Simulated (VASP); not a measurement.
A convergence study with VASP on BaF₂ (fluorite): a few settings are varied, all else stays as given below, so the limit is that of these other settings.

```
CELL_PARAMETERS angstrom
      0.00000     3.10000     3.10000
      3.10000     0.00000     3.10000
      3.10000     3.10000     0.00000
ATOMIC_POSITIONS crystal
  Ba 0.00000 0.00000 0.00000
  F  0.25000 0.25000 0.25000
  F  0.75000 0.75000 0.75000
```

These are PBE GGA, VASP's PBE PAW potentials (set 64) (plane waves; VASP) values and carry that method's errors. The last row used: 700 eV cut-off, 13×13×13 Γ-centred mesh, second-order Methfessel-Paxton smearing of 0.40 eV, potentials Ba_sv F.

Unless said otherwise, spin-orbit coupling is left out, though it shifts the bands of the heavy elements here. Gaps are read on the run's mesh, which can miss a band edge.

```csv
setting,E (eV/atom),pressure (GPa),gap on the mesh (eV),irreducible k-points
"ISMEAR = -1, SIGMA = 0.01, 3×3×3 mesh",-5.7056,2.27,6.842,4
"ISMEAR = -1, SIGMA = 0.1, 3×3×3 mesh",-5.7056,2.27,6.842,4
"ISMEAR = 0, SIGMA = 0.01, 3×3×3 mesh",-5.7056,2.27,6.842,4
"ISMEAR = 0, SIGMA = 0.2, 3×3×3 mesh",-5.7056,2.27,6.842,4
"ISMEAR = 1, SIGMA = 0.05, 3×3×3 mesh",-5.7051,2.26,6.842,4
"ISMEAR = 1, SIGMA = 0.2, 3×3×3 mesh",-5.7026,2.21,6.843,4
"ISMEAR = 2, SIGMA = 0.05, 3×3×3 mesh",-5.7051,2.23,6.841,4
"ISMEAR = 2, SIGMA = 0.2, 3×3×3 mesh",___,___,6.843,4
"ISMEAR = -1, SIGMA = 0.01, 7×7×7 mesh",-5.7059,2.25,6.787,20
"ISMEAR = -1, SIGMA = 0.2, 7×7×7 mesh",-5.7059,2.25,6.787,20
"ISMEAR = 0, SIGMA = 0.01, 7×7×7 mesh",-5.7059,2.25,6.787,20
"ISMEAR = 0, SIGMA = 0.4, 7×7×7 mesh",-5.7059,2.25,6.787,20
"ISMEAR = 1, SIGMA = 0.05, 7×7×7 mesh",-5.7058,2.24,6.787,20
"ISMEAR = 1, SIGMA = 0.4, 7×7×7 mesh",-5.6980,___,___,20
"ISMEAR = 2, SIGMA = 0.05, 7×7×7 mesh",-5.7059,2.25,6.787,20
"ISMEAR = 2, SIGMA = 0.4, 7×7×7 mesh",-5.6989,2.13,6.791,20
"ISMEAR = -1, SIGMA = 0.05, 13×13×13 mesh",-5.7059,2.27,6.764,84
"ISMEAR = -1, SIGMA = 0.2, 13×13×13 mesh",-5.7059,2.27,6.764,84
"ISMEAR = 0, SIGMA = 0.1, 13×13×13 mesh",-5.7059,2.27,6.764,84
"ISMEAR = 0, SIGMA = 0.4, 13×13×13 mesh",-5.7059,2.27,6.764,84
"ISMEAR = 1, SIGMA = 0.1, 13×13×13 mesh",-5.7055,2.25,6.765,84
"ISMEAR = 1, SIGMA = 0.4, 13×13×13 mesh",-5.6980,2.13,6.769,84
"ISMEAR = 2, SIGMA = 0.1, 13×13×13 mesh",-5.7056,2.26,6.765,84
"ISMEAR = 2, SIGMA = 0.4, 13×13×13 mesh",-5.6989,2.15,6.768,84
```

### Question
What belongs in the gaps?

### Answer

- ISMEAR = 2, SIGMA = 0.2, 3×3×3 mesh, E (eV/atom): -5.7028
- ISMEAR = 2, SIGMA = 0.2, 3×3×3 mesh, pressure (GPa): 2.22
- ISMEAR = 1, SIGMA = 0.4, 7×7×7 mesh, pressure (GPa): 2.10
- ISMEAR = 1, SIGMA = 0.4, 7×7×7 mesh, gap on the mesh (eV): 6.792

Left out are rungs that failed or repeat a setting and relaxations that didn't move; long series are thinned to 24 rows.

The compound is BaF2 in the fluorite structure. The cell was not relaxed at this level.
